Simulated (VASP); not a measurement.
# MoPbO4 (Wulfenite) with r2SCAN: from relaxation to properties

What structure does MoPbO4 (Wulfenite) take at this level, and what are its properties? The steps: relaxing cell and atoms (r2SCAN), single point with fields (r2SCAN), bands along the symmetry lines (r2SCAN), density of states (r2SCAN), volume scan with r2SCAN, fit for r2SCAN and electric field gradients (r2SCAN). The start is a cell from a database of measured crystal structures.

Program: VASP 6.6.1. Level of theory: r2SCAN; plane waves and PAW (Mo_sv, Pb_d, O). Results are calculated unless marked as measured.

## 1. The structure

Before any relaxation, the start is as follows. The structure is tetragonal, space group I4_1/a (No. 88). The conventional cell has a = 5.431 Å, b = 5.431 Å, c = 12.107 Å, α = 90.00°, β = 90.00°, γ = 90.00°. Mo has 4 O at 1.77 Å nearest. Pb has 8 O at 2.61 to 2.63 Å nearest. O has 1 Mo at 1.77 Å and 2 Pb at 2.61 to 2.63 Å nearest. Farther neighbours and most contacts between anions are not listed.

## 2. Relaxing cell and atoms (r2SCAN)

Properties are meant for the cell that this level of theory prefers, so cell and atoms are relaxed first (ISIF = 3) until forces and stress are small; EDIFFG sets the threshold. r2SCAN adds the kinetic-energy density, costs more than a GGA and is run with LASPH.

The input, INCAR:

```
SYSTEM = MoPbO4
PREC = Accurate
ENCUT = 520
EDIFF = 1E-06
NELM = 100
ISMEAR = 0
SIGMA = 0.05
LREAL = .FALSE.
ALGO = Normal
METAGGA = R2SCAN
LASPH = .TRUE.
NBANDS = 64
LORBIT = 11
LWAVE = .FALSE.
LCHARG = .FALSE.
KPAR = 8
IBRION = 2
NSW = 60
ISIF = 3
EDIFFG = -0.01
```

The input, POSCAR:

```
MoPbO4
1.0
   -5.4312000000      0.0000000000      0.0000000000
    0.0000000000      5.4312000000      0.0000000000
    2.7156000000     -2.7156000000     -6.0532500000
Mo Pb O
2 2 8
Direct
    0.2500000000      0.7500000000      0.5000000000
    0.5000000000      0.5000000000      0.0000000000
    0.7500000000      0.2500000000      0.5000000000
    0.0000000000      0.0000000000      0.0000000000
    0.0959000000      0.6945000000      0.6622000000
    0.4445000000      0.8163000000      0.1622000000
    0.5663000000      0.9677000000      0.6622000000
    0.7177000000      0.3459000000      0.1622000000
    0.6541000000      0.5555000000      0.8378000000
    0.3055000000      0.4337000000      0.3378000000
    0.1837000000      0.2823000000      0.8378000000
    0.0323000000      0.9041000000      0.3378000000
```

The input, KPOINTS:

```
Automatic mesh
0
Gamma
5 5 5
0 0 0
```

PAW data sets: Mo_sv, Pb_d and O (PBE family, release 64).

Started as:

```sh
$ mpirun -np 8 vasp_std
```

Output:

```text
[banner, memory and clock lines left out]
running    8 mpi-ranks, on    1 nodes
 distrk:  each k-point on    1 cores,    8 groups
 distr:  one band on    1 cores,    1 groups

 POSCAR found type information on POSCAR MoPbO
 POSCAR found :  3 types and      12 ions
|                                                                             |
|           W    W    AA    RRRRR   N    N  II  N    N   GGGG   !!!           |
|           W    W   A  A   R    R  NN   N  II  NN   N  G    G  !!!           |
|           W    W  A    A  R    R  N N  N  II  N N  N  G       !!!           |
|           W WW W  AAAAAA  RRRRR   N  N N  II  N  N N  G  GGG   !            |
|           WW  WW  A    A  R   R   N   NN  II  N   NN  G    G                |
|           W    W  A    A  R    R  N    N  II  N    N   GGGG   !!!           |
|                                                                             |
|     For optimal performance we recommend to set                             |
|       NCORE = 2 up to number-of-cores-per-socket                            |
|     NCORE specifies how many cores store one orbital (NPAR=cpu/NCORE).      |
|     This setting can greatly improve the performance of VASP for DFT.       |
|     The default, NCORE=1 might be grossly inefficient on modern             |
|     multi-core architectures or massively parallel machines. Do your        |
|     Unfortunately you need to use the default for GW and RPA                |
|     calculations (for HF NCORE is supported but not extensively tested      |
|     yet).                                                                   |
|                                                                             |

|                                                                             |
|               ----> ADVICE to this user running VASP <----                  |
|                                                                             |
|     You enforced a specific xc type in the INCAR file but a different       |
|     [... a line on the potential file left out ...]
|     I HOPE YOU KNOW WHAT YOU ARE DOING!                                     |
|                                                                             |

 LDA part: xc-table for (None), standard interpolation
 POSCAR, INCAR and KPOINTS ok, starting setup
 FFT: planning ... GRIDC
 FFT: planning ... GRID_SOFT
 FFT: planning ... GRID
 WAVECAR not read
 entering main loop
       N       E                     dE             d eps       ncg     rms          rms(c)
DAV:   1     0.133695155280E+04    0.13370E+04   -0.54775E+04  2720   0.183E+03
DAV:   2    -0.573912566003E+02   -0.13943E+04   -0.13264E+04  2976   0.547E+02
DAV:   3    -0.279337426307E+03   -0.22195E+03   -0.21533E+03  3376   0.229E+02
DAV:   4    -0.292386801941E+03   -0.13049E+02   -0.12975E+02  3656   0.594E+01
DAV:   5    -0.292766597263E+03   -0.37980E+00   -0.37894E+00  3632   0.959E+00    0.923E+01
DAV:   6    -0.236605318969E+03    0.56161E+02   -0.98134E+01  3592   0.592E+01    0.114E+01
DAV:   7    -0.236653437843E+03   -0.48119E-01   -0.20334E+01  3072   0.237E+01    0.179E+01
DAV:   8    -0.236277715028E+03    0.37572E+00   -0.19393E+00  3632   0.835E+00    0.572E+00
DAV:   9    -0.236355356524E+03   -0.77641E-01   -0.31348E-01  3056   0.326E+00    0.214E+00
DAV:  10    -0.236351482661E+03    0.38739E-02   -0.34045E-02  3896   0.117E+00    0.330E-01
DAV:  11    -0.236353339244E+03   -0.18566E-02   -0.40595E-03  3600   0.417E-01    0.163E-01
DAV:  12    -0.236353410897E+03   -0.71653E-04   -0.61640E-04  3520   0.149E-01    0.645E-02
DAV:  13    -0.236353390367E+03    0.20531E-04   -0.73378E-05  3864   0.506E-02    0.124E-02
DAV:  14    -0.236353391066E+03   -0.69901E-06   -0.82461E-06  3040   0.145E-02
   1 F= -.23635339E+03 E0= -.23635339E+03  d E =-.236353E+03
 curvature:   0.00 expect dE= 0.000E+00 dE for cont linesearch  0.000E+00
 trial: gam= 0.00000 g(F)=  0.194E-01 g(S)=  0.316E-01 ort = 0.000E+00 (trialstep = 0.100E+01)
 search vector abs. value=  0.511E-01
 bond charge predicted
       N       E                     dE             d eps       ncg     rms          rms(c)
DAV:   1    -0.236579503058E+03   -0.22611E+00   -0.15088E+01  3240   0.282E+01    0.864E+00
DAV:   2    -0.236352807998E+03    0.22670E+00   -0.65534E-01  3120   0.608E+00    0.290E+00
DAV:   3    -0.236317886043E+03    0.34922E-01   -0.22077E-01  3416   0.287E+00    0.945E-01
DAV:   4    -0.236312656015E+03    0.52300E-02   -0.14427E-02  4000   0.883E-01    0.172E-01
DAV:   5    -0.236312328324E+03    0.32769E-03   -0.90746E-03  4144   0.587E-01    0.136E-01
DAV:   6    -0.236312262387E+03    0.65937E-04   -0.85897E-04  3032   0.136E-01    0.875E-02
DAV:   7    -0.236312239684E+03    0.22703E-04   -0.79948E-04  3936   0.149E-01    0.317E-02
DAV:   8    -0.236312220363E+03    0.19320E-04   -0.85585E-05  3568   0.532E-02    0.128E-02
DAV:   9    -0.236312216788E+03    0.35750E-05   -0.22065E-05  3648   0.333E-02    0.330E-03
DAV:  10    -0.236312217136E+03   -0.34716E-06   -0.25205E-06  2168   0.691E-03
   2 F= -.23631222E+03 E0= -.23631222E+03  d E =0.411739E-01
[... from here on, the cycles between the ionic steps are left out ...]
   3 F= -.23636028E+03 E0= -.23636028E+03  d E =-.688444E-02
   4 F= -.23636027E+03 E0= -.23636027E+03  d E =-.688342E-02
   5 F= -.23636121E+03 E0= -.23636121E+03  d E =-.936889E-03
   6 F= -.23636183E+03 E0= -.23636183E+03  d E =-.155845E-02
   7 F= -.23636185E+03 E0= -.23636185E+03  d E =-.157535E-02
   8 F= -.23636227E+03 E0= -.23636227E+03  d E =-.423490E-03
   9 F= -.23636274E+03 E0= -.23636274E+03  d E =-.893012E-03
  10 F= -.23636284E+03 E0= -.23636284E+03  d E =-.974479E-04
  11 F= -.23636309E+03 E0= -.23636309E+03  d E =-.346208E-03
  12 F= -.23636338E+03 E0= -.23636338E+03  d E =-.635446E-03
  13 F= -.23636316E+03 E0= -.23636316E+03  d E =-.414594E-03
  14 F= -.23636343E+03 E0= -.23636343E+03  d E =-.682758E-03
  15 F= -.23636345E+03 E0= -.23636345E+03  d E =-.260308E-04
  16 F= -.23636352E+03 E0= -.23636352E+03  d E =-.926124E-04
 curvature:  -0.46 expect dE=-0.569E-04 dE for cont linesearch -0.448E-04
 ZBRENT: increasing intervall
 opt :   1.2743  next Energy=  -236.363610 (dE=-0.185E-03)
 bond charge predicted
       N       E                     dE             d eps       ncg     rms          rms(c)
DAV:   1    -0.236363672552E+03   -0.15382E-03   -0.36280E-02  2696   0.964E-01    0.850E-02
DAV:   2    -0.236363631180E+03    0.41372E-04   -0.99829E-04  3528   0.192E-01    0.459E-02
DAV:   3    -0.236363613216E+03    0.17964E-04   -0.56564E-05  3552   0.435E-02    0.226E-02
DAV:   4    -0.236363607927E+03    0.52896E-05   -0.13071E-05  3704   0.292E-02    0.186E-02
DAV:   5    -0.236363606554E+03    0.13727E-05   -0.32532E-06  2472   0.122E-02    0.536E-03
DAV:   6    -0.236363606413E+03    0.14081E-06   -0.64237E-07  1680   0.581E-03
  17 F= -.23636361E+03 E0= -.23636361E+03  d E =-.180806E-03
 curvature:  -0.94 expect dE=-0.384E-04 dE for cont linesearch -0.213E-04
 trial: gam=-0.17183 g(F)=  0.120E-04 g(S)=  0.287E-04 ort = 0.768E-04 (trialstep = 0.357E+00)
 search vector abs. value=  0.220E-04
 reached required accuracy - stopping structural energy minimisation
```

Run time: 25 min. Hardware: 8 MPI ranks of Intel Xeon Platinum 8488C (Sapphire Rapids), shared host; peak memory 4 GiB.

Lines that name or quote the potential files are left out of all logs, and their timing lines are given in words.

From OUTCAR (step 2):

```text
ion  position               nearest neighbor table
   1  0.250  0.750  0.500-   5 1.77  12 1.77  10 1.77   7 1.77
   2  0.500  0.500  0.000-   8 1.77   9 1.77   6 1.77  11 1.77
   3  0.750  0.250  0.500-   6 2.61   8 2.61   9 2.61  11 2.61   7 2.63  10 2.63   5 2.63  12 2.63
                             4 4.07   4 4.07   4 4.07   4 4.07
   4  0.000  0.000  0.000-   5 2.61   7 2.61  10 2.61  12 2.61   9 2.63   6 2.63  11 2.63   8 2.63
                             3 4.07   3 4.07   3 4.07   3 4.07
   5  0.096  0.694  0.662-   1 1.77   4 2.61   3 2.63
   6  0.444  0.816  0.162-   2 1.77   3 2.61   4 2.63
   7  0.566  0.968  0.662-   1 1.77   4 2.61   3 2.63
   8  0.718  0.346  0.162-   2 1.77   3 2.61   4 2.63
   9  0.654  0.556  0.838-   2 1.77   3 2.61   4 2.63
  10  0.306  0.434  0.338-   1 1.77   4 2.61   3 2.63
  11  0.184  0.282  0.838-   2 1.77   3 2.61   4 2.63
  12  0.032  0.904  0.338-   1 1.77   4 2.61   3 2.63

  LATTYP: Found a body centered tetragonal cell.
 ALAT       =     5.4312000000
 C/A-ratio  =     2.2290653999

 Subroutine GETGRP returns: Found  8 space group operations
 (whereof  4 operations were pure point group operations)

The static configuration has the point symmetry S_4 .
 The point group associated with its full space group is C_4h.

 Found     21 irreducible k-points:

   k-points           NKPTS =     21   k-points in BZ     NKDIM =     21   number of bands    NBANDS=     64

   dimension x,y,z NGX =    40 NGY =   40 NGZ =   54
   dimension x,y,z NGXF=    80 NGYF=   80 NGZF=  108

   ENCUT  =  520.0 eV  38.22 Ry    6.18 a.u.  10.10 10.10 13.33*2*pi/ulx,y,z

   NELECT =     104.0000    total number of electrons

 k-points in reciprocal lattice and weights: Automatic mesh
   0.00000000  0.00000000  0.00000000       0.008
   0.20000000  0.00000000  0.00000000       0.064
   0.40000000  0.00000000  0.00000000       0.064
   0.20000000  0.20000000  0.00000000       0.064
   0.40000000  0.20000000  0.00000000       0.064
   0.20000000  0.40000000  0.40000000       0.064
  -0.40000000  0.20000000  0.00000000       0.064
   0.20000000 -0.40000000  0.20000000       0.064
  -0.20000000  0.20000000  0.00000000       0.032
[...]
0.00000000  0.00000000  0.40000000       0.016
   0.20000000  0.00000000  0.40000000       0.032

 average (electrostatic) potential at core
       1 -83.9365       2 -83.9365       3 -98.2905       4 -98.2905       5 -74.4460
       6 -74.4460       7 -74.4460       8 -74.4460       9 -74.4460      10 -74.4460
      11 -74.4460      12 -74.4460

 E-fermi :   3.5351

 k-point     1 :       0.0000    0.0000    0.0000
  band No.  band energies     occupation
    ...
     48       2.0140      2.00000
     49       2.3616      2.00000
     50       2.4260      2.00000
     51       2.4260      2.00000
     52       2.5169      2.00000
     53       6.5767      0.00000
     54       6.9790      0.00000
     55       7.2660      0.00000
     56       7.4773      0.00000
     57       8.7334      0.00000
    ...

 k-point     2 :       0.2000    0.0000    0.0000
  band No.  band energies     occupation
    ...
     48       2.1333      2.00000
     49       2.2310      2.00000
     50       2.3153      2.00000
     51       2.3769      2.00000
     52       2.6458      2.00000
     53       6.6072      0.00000
     54       6.9675      0.00000
     55       7.1450      0.00000
     56       7.2117      0.00000
     57       8.3543      0.00000
    ...

 k-point     3 :       0.4000    0.0000    0.0000
  band No.  band energies     occupation
    ...
     48       1.9421      2.00000
     49       2.0889      2.00000
     50       2.1914      2.00000
     51       2.4526      2.00000
     52       3.0576      2.00000
     53       6.3599      0.00000
     54       6.9065      0.00000
     55       7.0571      0.00000
     56       7.1865      0.00000
     57       8.0908      0.00000
    ...

  Total       -0.0006024     -0.0006024      0.0844610      0.0000006     -0.0000000      0.0000000
  in kB       -0.0053748     -0.0053748      0.7536465      0.0000054     -0.0000000      0.0000000
  external PRESSURE =       0.2476323 kB  Pullay stress =       0.0000000 kB

  energy-cutoff  :      520.00
  volume of cell :      179.56
      direct lattice vectors                 reciprocal lattice vectors
    -5.460361401  0.000000180 -0.000000000    -0.183138061  0.000000006 -0.083025951
     0.000000180  5.460361401 -0.000000000     0.000000006  0.183138061 -0.083025951
     2.730180611 -2.730180791 -6.022213490     0.000000000 -0.000000000 -0.166051901

 POSITION                                       TOTAL-FORCE (eV/Angst)
 -----------------------------------------------------------------------------------
      0.00000      2.73018     -3.01111         0.000000     -0.000000      0.000000
     -0.00000      0.00000     -6.02221         0.000000     -0.000000      0.000000
     -2.73018      0.00000     -3.01111         0.000000     -0.000000      0.000000
      2.73018      2.73018     -6.02221         0.000000     -0.000000      0.000000
      1.27510      1.97148     -3.99391        -0.001451     -0.005148     -0.001570
     -1.97148      4.00528     -0.98280         0.005148     -0.001451     -0.001570
     -1.27510      3.48888     -3.99391         0.001451      0.005148     -0.001570
     -3.48888      1.45508     -0.98280        -0.005148      0.001451     -0.001570
     -1.27510      0.75870     -5.03941         0.001451      0.005148      0.001570
     -0.75870      1.45508     -2.02830        -0.005148      0.001451      0.001570
      1.27510     -0.75870     -5.03941        -0.001451     -0.005148      0.001570
      0.75870      4.00528     -2.02830         0.005148     -0.001451      0.001570
 -----------------------------------------------------------------------------------
    total drift:                                0.000000     -0.000000      0.000000

  FREE ENERGIE OF THE ION-ELECTRON SYSTEM (eV)
  ---------------------------------------------------
  free  energy   TOTEN  =      -236.3636064132 eV

  energy  without entropy=     -236.3636064132  energy(sigma->0) =     -236.36360641

 reached required accuracy - stopping structural energy minimisation

 total charge
# of ion       s       p       d       tot
------------------------------------------
    1        2.443   6.350   3.955  12.747
    2        2.443   6.350   3.955  12.747
    3        1.534   0.294   9.859  11.687
    4        1.534   0.294   9.859  11.687
    5        1.591   3.448   0.000   5.039
    6        1.591   3.448   0.000   5.039
    7        1.591   3.448   0.000   5.039
    8        1.591   3.448   0.000   5.039
    9        1.591   3.448   0.000   5.039
   10        1.591   3.448   0.000   5.039
   11        1.591   3.448   0.000   5.039
   12        1.591   3.448   0.000   5.039
--------------------------------------------------
tot         20.681  40.873  27.626  89.180

[... 3 further parts left out ...]
```

The gap is read on the k-mesh alone, so it is an upper bound where the band edges lie off the mesh. The PAW data sets were made with PBE, which is usual practice but a small mismatch for other functionals. The run keeps the 8 symmetry operations of its start, so it cannot find a distortion of lower symmetry.

Relaxation path:

```
step  energy less that of the first step (eV)  largest force (eV/Å)  pressure (GPa)  volume (Å³)
   1                                   0.0000                0.2243            1.43       178.56
   2                                   0.0412                0.6792           -3.32       182.01
   3                                  -0.0069                0.0447            0.07       179.49
   4                                  -0.0069                0.0406            0.10       179.47
   5                                  -0.0078                0.0282            0.05       179.72
   6                                  -0.0084                0.0286           -0.05       180.07
   7                                  -0.0085                0.0311           -0.05       180.14
   8                                  -0.0089                0.0231           -0.13       180.09
   9                                  -0.0094                0.0590           -0.31       179.97
  10                                  -0.0094                0.0552           -0.29       179.94
  11                                  -0.0097                0.0442           -0.23       179.83
  12                                  -0.0100                0.0236           -0.06       179.61
  13                                  -0.0098                0.0254            0.26       179.17
  14                                  -0.0100                0.0134            0.04       179.48
  15                                  -0.0101                0.0115            0.05       179.48
  16                                  -0.0101                0.0094            0.03       179.51
  17                                  -0.0102                0.0056            0.02       179.56
```

```
conventional cell, symmetrised  before   after  change
                         a (Å)   5.431   5.460  +0.5 %
                         b (Å)   5.431   5.460  +0.5 %
                         c (Å)  12.107  12.044  -0.5 %
              volume (Å³/atom)   14.88   14.96  +0.6 %
```

The atoms that moved most (Å, as changes of fractional coordinates times the final cell):

```
atom      dx      dy      dz  length
  O8  -0.013   0.009  -0.006   0.017
 O10  -0.013   0.009   0.006   0.017
 O11  -0.009  -0.013   0.006   0.017
  O7   0.009   0.013  -0.006   0.017
  O6   0.013  -0.009  -0.006   0.017
 O12   0.013  -0.009   0.006   0.017
  O5  -0.009  -0.013  -0.006   0.017
  O9   0.009   0.013   0.006   0.017
```

Final coordinates:

```xyz
12
Lattice="-5.4604 0.0000 0.0000 0.0000 5.4604 0.0000 2.7302 -2.7302 -6.0222" Properties=species:S:1:pos:R:3 pbc="T T T"
Mo    0.0000    2.7302   -3.0111
Mo   -2.7302    2.7302    0.0000
Pb   -2.7302    0.0000   -3.0111
Pb    0.0000    0.0000    0.0000
O     1.2751    1.9715   -3.9939
O    -1.9715    4.0053   -0.9828
O    -1.2751    3.4889   -3.9939
O    -3.4889    1.4551   -0.9828
O    -1.2751    0.7587   -5.0394
O    -0.7587    1.4551   -2.0283
O     1.2751   -0.7587   -5.0394
O     0.7587    4.0053   -2.0283
```

This step gave:

```
electrons                       : 104
bands                           : 64
irreducible k-points            : 21
symmetry operations             : 8
free energy (TOTEN)             : -236.3636 eV
Fermi energy                    : 3.535 eV
pressure                        : 0.02476 GPa
metallic                        : no
valence top at k                : -0.4, 0.4, 0
conduction bottom at k          : -0.4, 0, 0.2
least direct gap at k           : -0.4, 0, 0.2
SCF cycles over all ionic steps : 115
gap on the k-mesh               : 3.027 eV
least direct gap on the k-mesh  : 3.187 eV
```

It ends with a largest force of 0.006 eV/Å and a pressure of 0.02 GPa. The volume lies +0.6 % from that of the database's start.

(Continued in part 2 of 6.)

[Lines on the potential files, build, host, timing and source positions are cut from VASP's logs without a mark.]

[Logs are printed without paths, hosts, clocks, repeated set-up lines and the standing remarks that a program may print on its own settings, such as how far it seeks lower states.]

[Hosts, paths, dates, database ids (printed as entryN), source tags and the programs' standing remarks are cut or masked in the printed files.]

[A measured line is paired with the nearest computed mode of its activity, which favours agreement.]

[In band tables of VASP the shares of atoms and orbitals are scaled to a sum of 1 inside the atoms' spheres.]
